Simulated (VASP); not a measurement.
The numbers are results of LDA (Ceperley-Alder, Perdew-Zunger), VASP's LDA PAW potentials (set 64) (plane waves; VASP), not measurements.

A VASP calculation is set up with these files.

INCAR:
```
# general
SYSTEM  = IrO2
PREC    = Accurate
ENCUT   = 620   # plane-wave cut-off (eV)
LREAL   = .FALSE.   # projection in real space or not
LASPH   = .TRUE.   # aspherical one-centre terms

# electronic loop
EDIFF   = 1E-6   # SCF stop (eV)
NELM    = 100
ALGO    = Normal   # blocked Davidson
LMAXMIX = 6   # l cut-off of mixed one-centre charges

# smearing
ISMEAR  = 1
SIGMA   = 0.1   # width (eV)

# ions
IBRION  = 2   # conjugate gradients
NSW     = 40   # most ionic steps
ISIF    = 3   # ions, shape and volume
EDIFFG  = -0.02
PSTRESS = 200

# output
LWAVE   = .FALSE.
LCHARG  = .FALSE.
```

### KPOINTS
```
Automatic mesh
0
Gamma
7 7 10
0 0 0
```

**POSCAR**
```
IrO2
1.0
  4.3461640847   0.0000000000   0.0000000000
  0.0000000000   4.3461640847   0.0000000000
  0.0000000000   0.0000000000   3.1191739864
Ir O
2 4
Cart
  0.0000000000   0.0000000000   3.1191739864
  2.1730820423   2.1730820423   1.5595869932
  1.3468830798   1.3468830798   3.1191739864
  3.5199651222   0.8261989625   1.5595869932
  0.8261989625   3.5199651222   1.5595869932
  2.9992810049   2.9992810049   0.0000000000
```

POTCAR, in this order: Ir O (LDA.64 set). Program: vasp_std.

The resulting files:

**OSZICAR**
```
       N       E                     dE             d eps       ncg     rms          rms(c)
DAV:   1     0.546294247607E+03    0.54629E+03   -0.23947E+04  3000   0.195E+03
DAV:   2     0.134815429922E+02   -0.53281E+03   -0.52247E+03  3032   0.524E+02
DAV:   3    -0.535800090196E+02   -0.67062E+02   -0.65474E+02  4485   0.183E+02
DAV:   4    -0.562162831701E+02   -0.26363E+01   -0.26030E+01  3747   0.354E+01
DAV:   5    -0.562857350904E+02   -0.69452E-01   -0.69365E-01  3909   0.594E+00    0.620E+01
DAV:   6    -0.492781531828E+02    0.70076E+01   -0.44501E+01  4535   0.626E+01    0.260E+01
DAV:   7    -0.487763956810E+02    0.50176E+00   -0.48473E+00  4589   0.270E+01    0.173E+01
DAV:   8    -0.486115750643E+02    0.16482E+00   -0.40160E-01  4848   0.770E+00    0.695E-01
DAV:   9    -0.486097040736E+02    0.18710E-02   -0.30887E-02  3561   0.125E+00    0.258E-01
DAV:  10    -0.486092743396E+02    0.42973E-03   -0.27542E-03  4000   0.684E-01    0.137E-01
DAV:  11    -0.486092347199E+02    0.39620E-04   -0.59352E-04  4620   0.229E-01    0.578E-02
DAV:  12    -0.486092212217E+02    0.13498E-04   -0.50464E-05  4556   0.675E-02    0.126E-02
DAV:  13    -0.486092210350E+02    0.18666E-06   -0.56438E-06  3387   0.180E-02
   1 F= -.41254415E+02 E0= -.41254398E+02  d E =-.412544E+02
```

OUTCAR:
```
------------------------ aborting loop because EDIFF is reached ----------------------------------------
  FORCE on cell =-STRESS in cart. coord.  units (eV):
  Direction    XX          YY          ZZ          XY          YZ          ZX
  --------------------------------------------------------------------------------------
  Total        7.3728024      7.3728024      7.3737869      0.0000000      0.0000000      0.0000000
  in kB      200.4893641    200.4893641    200.5161366      0.0000000      0.0000000      0.0000000
  external PRESSURE =       0.4982883 kB  Pullay stress =     200.0000000 kB
  volume of cell :       58.92
      direct lattice vectors                 reciprocal lattice vectors
     4.346164085  0.000000000  0.000000000     0.230087954  0.000000000  0.000000000
     0.000000000  4.346164085  0.000000000     0.000000000  0.230087954  0.000000000
     0.000000000  0.000000000  3.119173986     0.000000000  0.000000000  0.320597698
  FREE ENERGIE OF THE ION-ELECTRON SYSTEM (eV)
  ---------------------------------------------------
  free  energy   TOTEN  =       -48.6092210350 eV

  energy  without entropy=      -48.6091722199  energy(sigma->0) =      -48.60920476
  enthalpy is  TOTEN    =       -41.2544145436 eV   P V=        7.3548064914

 reached required accuracy - stopping structural energy minimisation
```
(Selected blocks of OUTCAR.)

The compound is IrO2 in the rutile structure. It was relaxed first under an external pressure of 20 GPa.
